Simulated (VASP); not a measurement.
# GaSi2P (an interface model) in VASP: a series of runs

The runs below take GaSi2P (an interface model) through relaxation of cell and atoms, electrostatic potential, with PBE.

All numbers are computed with VASP 6.6.1; they aren't measurements. Logs are shortened: lines on timing, memory, paths and dates and some standing lists are left out, and cuts for length are marked.

### 1 Starting point

The cell holds a interface, 16 atoms: a = 3.852 Å, b = 5.448 Å, c = 15.408 Å, α = 90.00°, β = 90.00°, γ = 90.00°.

### 2 Relaxation of cell and atoms, PBE

Input file INCAR:

```
SYSTEM = GaSi2P
PREC = Accurate
ENCUT = 600
EDIFF = 1E-6
ISMEAR = 0
SIGMA = 0.05
LREAL = .False.
LASPH = .True.
NELM = 100
ALGO = Normal
ISIF = 3
LWAVE = .False.
LCHARG = .False.
GGA = PE
IBRION = 2
NSW = 40
EDIFFG = -0.02
LATTICE_CONSTRAINTS = .FALSE. .FALSE. .TRUE.
KPAR = 8
```

Input file KPOINTS:

```
Automatic mesh
0
Gamma
  6 4 2
  0 0 0
```

Input file POSCAR:

```
GaSi2P
1.0
    3.8520799298      0.0000000000      0.0000000000
    0.0000000000      5.4476636800      0.0000000000
    0.0000000000      0.0000000000     15.4083304734
Ga P Si
4 4 8
Direct
    0.0000000000      0.0000000000      0.0000000000
    0.5000000000      0.5000000000      0.1251999677
    0.0000000000      0.0000000000      0.2503999354
    0.5000000000      0.5000000000      0.3755999031
    0.0000000000      0.2500000000      0.1251999677
    0.5000000000      0.7500000000      0.0000000000
    0.0000000000      0.2500000000      0.3755999031
    0.5000000000      0.7500000000      0.2503999354
    0.0000000000      0.0000000000      0.5007998708
    0.5000000000      0.5000000000      0.6255999031
    0.0000000000      0.2500000000      0.6255999031
    0.5000000000      0.7500000000      0.5007998708
    0.0000000000      0.0000000000      0.7503999354
    0.5000000000      0.5000000000      0.8751999677
    0.0000000000      0.2500000000      0.8751999677
    0.5000000000      0.7500000000      0.7503999354
```

Potentials or basis: VASP PAW PBE potentials, release 64 (Ga_d, P, Si).

Launch:

```bash
cat potpaw_PBE.64/Ga_d/POTCAR potpaw_PBE.64/P/POTCAR potpaw_PBE.64/Si/POTCAR > POTCAR
mpirun -np 8 vasp_std > vasp.out
```

OUTCAR:

```text
SYSTEM = GaSi2P
   PREC = Accurate
   ENCUT = 600
   EDIFF = 1E-6
   ISMEAR = 0
   LREAL = .False.
   LASPH = .True.
   NELM = 100
   ISIF = 3
   GGA = PE
   IBRION = 2
   NSW = 40
   EDIFFG = -0.02

 ion  position               nearest neighbor table
   1  0.000  0.000  0.000-  15 2.36   6 2.36   6 2.36   5 2.36
   2  0.500  0.500  0.125-   5 2.36   5 2.36   8 2.36   6 2.36
   3  0.000  0.000  0.250-   8 2.36   8 2.36   5 2.36   7 2.36
   4  0.500  0.500  0.376-   7 2.36   7 2.36  12 2.36   8 2.36
   5  0.000  0.250  0.125-   2 2.36   2 2.36   3 2.36   1 2.36
   6  0.500  0.750  0.000-  14 2.36   1 2.36   1 2.36   2 2.36
[... 8 lines left out ...]
  15  0.000  0.250  0.875-   1 2.36  13 2.36  14 2.36  14 2.36
  16  0.500  0.750  0.750-  10 2.36  14 2.36  13 2.36  13 2.36

  LATTYP: Found a simple orthorhombic cell.
 ALAT       =     3.8520799298
 B/A-ratio  =     1.4142135624
 C/A-ratio  =     4.0000027918

  Lattice vectors:

 A1 = (   3.8520799298,   0.0000000000,   0.0000000000)
 A2 = (   0.0000000000,   5.4476636800,   0.0000000000)
 A3 = (   0.0000000000,   0.0000000000,  15.4083304734)

Analysis of symmetry for initial positions (statically):
=====================================================================
 Subroutine PRICEL returns:
 Original cell was already a primitive cell.

 Routine SETGRP: Setting up the symmetry group for a
 simple orthorhombic supercell.

 Subroutine GETGRP returns: Found  2 space group operations
 (whereof  2 operations were pure point group operations)
 out of a pool of  8 trial point group operations.

The static configuration has the point symmetry C_1h.

Analysis of symmetry for dynamics (positions and initial velocities):
=====================================================================
 Subroutine PRICEL returns:
 Original cell was already a primitive cell.

 Routine SETGRP: Setting up the symmetry group for a
 simple orthorhombic supercell.

 Subroutine GETGRP returns: Found  2 space group operations
 (whereof  2 operations were pure point group operations)
 out of a pool of  8 trial point group operations.

The dynamic configuration has the point symmetry C_1h.

 Subroutine INISYM returns: Found  2 space group operations
 (whereof  2 operations are pure point group operations),
 and found     1 'primitive' translations

----------------------------------------------------------------------------------------

                                     Primitive cell

  volume of cell :     323.3413

  direct lattice vectors                    reciprocal lattice vectors
     3.852079930  0.000000000  0.000000000     0.259600013  0.000000000  0.000000000
     0.000000000  5.447663680  0.000000000     0.000000000  0.183564930  0.000000000
[... 122 lines left out ...]
   PSTRESS=    0.0 pullay stress
   NELECT =     104.0000    total number of electrons
   NUPDOWN=      -1.0000    fix difference up-down
   EMIN   =  10.00;   EMAX   =-10.00  energy-range for DOS
   EFERMI =   0.00;   METHOD = LEGACY
   ISMEAR =     0;   SIGMA  =   0.05  broadening in eV -4-tet -1-fermi 0-gaus
   EFERMI_NEDOS =   21; number of points for ismear=-14 and -15
   IALGO  =     38    algorithm
   IMIX   =      4    mixing-type and parameters
     AMIX     =   0.40;   BMIX     =  1.00
     AMIX_MAG =   1.60;   BMIX_MAG =  1.00
  volume/ion in A,a.u.               =      20.21       136.38
  Fermi-wavevector in a.u.,A,eV,Ry     =   1.121671  2.119651 17.118118  1.258146
  Thomas-Fermi vector in A             =   2.258326
   LORBIT       =      0    0 simple, 1 ext, 2 COOP (PROOUT), +10 PAW based schemes
   GGA     = PE    functional components
   LHFCALC =     F    Hartree Fock is set to
   AEXX    =    0.0000 exact exchange contribution
   IVDW    =     0    specifies the selected vdW correction
   LEPSILON=     F    determine dielectric tensor
   LRPA    =     F    only Hartree local field effects (RPA)
 conjugate gradient relaxation of ions
 non-spin polarized calculation
 Gauss-broadening in eV      SIGMA  =   0.05
  energy-cutoff  :      600.00
  volume of cell :      323.34
 maximum number of plane-waves:     10842
 NGX is ok and might be reduce to    32
   NGX = 15   NGY = 21   NGZ = 61

--------------------------------------- Ionic step        1  -------------------------------------------

 number of electron     104.0000027 magnetization

 Free energy of the ion-electron system (eV)
  ---------------------------------------------------
  ext. energy  EPLUGINS =         0.00000000
  ---------------------------------------------------
  free energy    TOTEN  =       -79.43896990 eV

  energy without entropy =      -79.43896990  energy(sigma->0) =      -79.43896990

------------------------ aborting loop because EDIFF is reached ----------------------------------------

  FORCE on cell =-STRESS in cart. coord.  units (eV):
  Direction    XX          YY          ZZ          XY          YZ          ZX
  --------------------------------------------------------------------------------------
  -------------------------------------------------------------------------------------
  Total        4.5445147      3.5675388      3.1386297      0.0000000     -0.0097431      0.0000000
  in kB       22.5183688     17.6773891     15.5521165      0.0000000     -0.0482776      0.0000000
  external PRESSURE =      18.5826248 kB  Pullay stress =       0.0000000 kB
[... 131 lines left out ...]
  FREE ENERGIE OF THE ION-ELECTRON SYSTEM (eV)
  ---------------------------------------------------
  free  energy   TOTEN  =       -79.5235568315 eV

  energy  without entropy=      -79.5235568315  energy(sigma->0) =      -79.52355683

[... ionic steps 4 to 16 ...]

--------------------------------------- Ionic step       17  -------------------------------------------

 number of electron     104.0000026 magnetization

------------------------ aborting loop because EDIFF is reached ----------------------------------------
[... 95 lines left out ...]
--------------------------------------- Ionic step       19  -------------------------------------------

 number of electron     104.0000026 magnetization

 Free energy of the ion-electron system (eV)
  ---------------------------------------------------
  ext. energy  EPLUGINS =         0.00000000
  ---------------------------------------------------
  free energy    TOTEN  =       -79.61410245 eV

  energy without entropy =      -79.61410245  energy(sigma->0) =      -79.61410245

 E-fermi :   5.4429     XC(G=0):  -9.5619

 val. band max:        5.2131449273   @ k =   0.0000   0.0000   0.0000
 cond. band min:       6.1107823305   @ k =   0.0000   0.2500   0.0000
 fundamental gap:      0.8976374032
 Fermi energy:         5.4428845554

 k-point     1 :       0.0000    0.0000    0.0000
  band No.  band energies     occupation
      1      -9.6812      2.00000
      2      -9.6340      2.00000
      3      -9.6169      2.00000
      4      -9.5875      2.00000
      5      -9.5748      2.00000
      6      -9.5592      2.00000
[... 1592 lines left out ...]
  FREE ENERGIE OF THE ION-ELECTRON SYSTEM (eV)
  ---------------------------------------------------
  free  energy   TOTEN  =       -79.6141024457 eV

  energy  without entropy=      -79.6141024457  energy(sigma->0) =      -79.61410245

 reached required accuracy - stopping structural energy minimisation
```

OSZICAR:

```text
N       E                     dE             d eps       ncg     rms          rms(c)
DAV:   1     0.972745198423E+03    0.97275E+03   -0.47081E+04  3324   0.219E+03
DAV:   2     0.909977540488E+02   -0.88175E+03   -0.85554E+03  3352   0.615E+02
DAV:   3    -0.685939626656E+02   -0.15959E+03   -0.15321E+03  3544   0.180E+02
[... 155 lines left out ...]
DAV:   2    -0.796141488122E+02   -0.40438E-04   -0.23986E-03  3992   0.337E-01    0.462E-02
DAV:   3    -0.796141138895E+02    0.34923E-04   -0.26630E-04  4604   0.889E-02    0.236E-02
DAV:   4    -0.796141037739E+02    0.10116E-04   -0.44214E-05  3808   0.478E-02    0.910E-03
DAV:   5    -0.796141027381E+02    0.10358E-05   -0.64603E-06  3444   0.325E-02    0.554E-03
DAV:   6    -0.796141024457E+02    0.29239E-06   -0.12965E-06  1996   0.155E-02
  19 F= -.79614102E+02 E0= -.79614102E+02  d E =-.131085E-03
```

CONTCAR:

```text
GaSi2P
   1.00000000000000
     3.8520799297999999    0.0000000000000000    0.0000000000000000
     0.0000000000000000    5.4476636799999998    0.0000000000000000
     0.0000000000000000    0.0000000000000000   15.5749052046158738
  Ga              P               Si
     4     4     8
Direct
     0.0000000000000000    0.9935935281639491    0.9967362036109628
     0.5000000000000000    0.4786021222670986    0.1240827333862766
     0.0000000000000000    0.9785840688981085    0.2517364854075959
     0.5000000000000000    0.4936004020774528    0.3790747549337753
     0.0000000000000000    0.2266641408060506    0.1261765246244670
     0.5000000000000000    0.7345825903563254    0.9990330620899379
[... 8 lines left out ...]
     0.0000000000000000    0.2635647664124017    0.8733584125187424
     0.5000000000000000    0.7703284513149653    0.7518923840603280

  0.00000000E+00  0.00000000E+00  0.00000000E+00
  0.00000000E+00  0.00000000E+00  0.00000000E+00
  0.00000000E+00  0.00000000E+00  0.00000000E+00
  0.00000000E+00  0.00000000E+00  0.00000000E+00
  0.00000000E+00  0.00000000E+00  0.00000000E+00
  0.00000000E+00  0.00000000E+00  0.00000000E+00
[... 8 lines left out ...]
  0.00000000E+00  0.00000000E+00  0.00000000E+00
  0.00000000E+00  0.00000000E+00  0.00000000E+00
```

It took 25 min on 8 MPI ranks of Intel Xeon Platinum 8559C (Emerald Rapids), shared host; peak memory 0.81 GiB.

Results:

```yaml
Free_energy: -79.6141 eV
Relaxed_volume: 20.43 Å³/atom
Relaxed_cell: a = 3.852 Å, b = 5.448 Å, c = 15.575 Å, α = 90.00°, β = 90.00°, γ = 90.00°
Space_group_after_relaxing_to_0.05_Å: Pmn2_1 (No. 31)
Energy_gained_by_relaxing: 10.9 meV/atom
Ionic_steps: 19
Pressure_after_relaxing: 0.9 GPa
Largest_force_after_relaxing: 0.015 eV/Å
Band_gap_on_the_k_mesh: 0.90 eV, indirect (least direct gap 0.93 eV)
```

Forces in eV/Å, atoms in the order of the input:
```
Ga   0.000  0.000  0.007
Ga   0.000  0.003  0.000
Ga   0.000  0.004  0.000
Ga   0.000 -0.001 -0.008
P    0.000 -0.006  0.005
P    0.000 -0.010 -0.002
P    0.000 -0.011  0.003
P    0.000 -0.007 -0.006
Si   0.000  0.012 -0.009
Si   0.000  0.012 -0.003
Si   0.000 -0.005 -0.005
Si   0.000 -0.004  0.002
Si   0.000  0.012  0.005
Si   0.000  0.012  0.008
Si   0.000 -0.006 -0.001
Si   0.000 -0.004  0.005
```

Step by step:
```tsv
step	energy change (eV)	largest force (eV/Å)	pressure (GPa)	volume (Å³)
1	0.0000	0.7390	1.86	323.34
2	-0.0774	0.2998	1.02	326.40
3	-0.0846	0.2781	0.70	327.65
4	-0.1033	0.2030	0.93	326.77
5	-0.1037	0.2396	0.98	326.63
6	-0.1220	0.2286	0.93	326.74
7	-0.1420	0.2443	0.87	327.00
8	-0.1590	0.1373	0.94	326.78
9	-0.1654	0.1375	1.01	326.53
10	-0.1703	0.0874	1.01	326.50
11	-0.1712	0.0971	1.00	326.49
12	-0.1730	0.0602	0.84	327.06
13	-0.1730	0.0600	0.84	327.06
14	-0.1743	0.0329	0.89	326.93
15	-0.1745	0.0376	0.90	326.86
16	-0.1745	0.0409	0.90	326.85
17	-0.1750	0.0283	0.94	326.72
18	-0.1750	0.0313	0.96	326.69
19	-0.1751	0.0152	0.89	326.84
```

Final structure:
```
Ga P Si
1.0
     3.85208    0.00000    0.00000
     0.00000    5.44766    0.00000
     0.00000    0.00000   15.57491
Ga P Si
4 4 8
Direct
  0.00000 0.99359 0.99674
  0.50000 0.47860 0.12408
  0.00000 0.97858 0.25174
  0.50000 0.49360 0.37907
  0.00000 0.22666 0.12618
  0.50000 0.73458 0.99903
  0.00000 0.23461 0.37677
  0.50000 0.72668 0.24964
  0.00000 0.01244 0.50142
  0.50000 0.52020 0.62771
  0.00000 0.27034 0.62389
  0.50000 0.76355 0.50243
  0.00000 0.02020 0.74807
  0.50000 0.51245 0.87438
  0.00000 0.26356 0.87336
  0.50000 0.77033 0.75189
```

Levels at points of the mesh, in eV from the valence-band top:
```tsv
k point	band 49	band 50	band 51	band 52	band 53	band 54	band 55	band 56
(0.00, 0.00, 0.00)	-0.30	-0.09	-0.02	0.00	0.93	1.02	1.50	1.83
(0.50, 0.00, 0.00)	-2.52	-2.51	-1.28	-1.28	1.01	1.01	1.08	1.08
(0.00, 0.50, 0.00)	-1.17	-1.17	-1.09	-1.09	1.33	1.33	1.47	1.47
(0.50, 0.50, 0.00)	-1.25	-1.25	-1.15	-1.15	1.36	1.36	3.06	3.06
(0.00, 0.00, 0.50)	-0.57	-0.32	-0.18	-0.02	0.98	1.42	1.86	2.14
(0.50, 0.00, 0.50)	-2.15	-2.15	-1.64	-1.64	1.15	1.15	1.25	1.25
(0.00, 0.50, 0.50)	-1.27	-1.27	-1.11	-1.11	1.60	1.60	1.83	1.83
(0.50, 0.50, 0.50)	-1.56	-1.56	-1.29	-1.29	2.17	2.17	2.22	2.22
```

As with any semilocal functional, this PBE gap is likely too small.

(Continued in part 2 of 2.)
